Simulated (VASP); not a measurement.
# TePd: single point with LDA+U

The system is TePd.

```xyz
2
Lattice="4.0348 0.0000 0.0000 -2.0174 3.4942 0.0000 0.0000 0.0000 3.9377" Properties=species:S:1:pos:R:3 pbc="T T T"
Pd    0.0000    0.0000    0.0000
Te    2.0174    1.1647    1.9689
```

Measurements of this composition are mostly on another form, of space group No. 194.

```yaml
Program: VASP 6.6.1
Task: single point
Functional: LDA
Potentials_or_basis: VASP PAW LDA potentials, release 64 (Pd, Te)
Cutoff: 520 eV
k_mesh: 5 × 5 × 5
Occupations: gaussian, width 0.05 eV
Spin: collinear spin, ferromagnetic start
Starting_moments: "[0.5, 0.0] μB"
Hubbard_terms: Pd d U = 6 eV
Further_INCAR_settings: ALGO = Normal; EDIFF = 1e-06; NBANDS = 19
```

The pressure is -17.2 GPa. The band gap on the k mesh is none (metal or under the smearing width). The net moment is 0.00 μB per cell and the valence electrons inside the program's atomic spheres are Pd 9.67; Te 3.16.

Stress tensor (GPa, compression positive):
```
-15.31   0.00   0.00
  0.00 -15.31   0.00
  0.00   0.00 -20.84
```

Levels at points of the mesh, in eV from the Fermi level:
Spin up:
```csv
k point,band 4,band 5,band 6,band 7,band 8,band 9,band 10,band 11,band 12,band 13
"(0.00, 0.00, 0.00)",-3.25,-2.36,-2.36,-0.59,0.89,0.89,2.35,6.46,7.29,7.29
```
Spin down:
```
           k point  band 5  band 6  band 7  band 8  band 9  band 10  band 11  band 12
(0.00, 0.00, 0.00)   -2.36   -2.36   -0.59    0.89    0.89     2.35     6.46     7.29
```

Eigenvalues of the final occupation matrices:
```csv
site,spin,trace,eigenvalues
site 1 d,1,4.64,0.88 0.88 0.95 0.95 0.98
site 1 d,2,4.64,0.88 0.88 0.95 0.95 0.98
```

It took 31 s on 1 thread of Intel(R) Xeon(R) Platinum 8375C CPU @ 2.90GHz (Ice Lake) (shared host), peak memory 0.17 GiB.

Caveat: the U is typed as a test and isn't derived for this compound. The state reached can hang on the start; a lower one may exist.
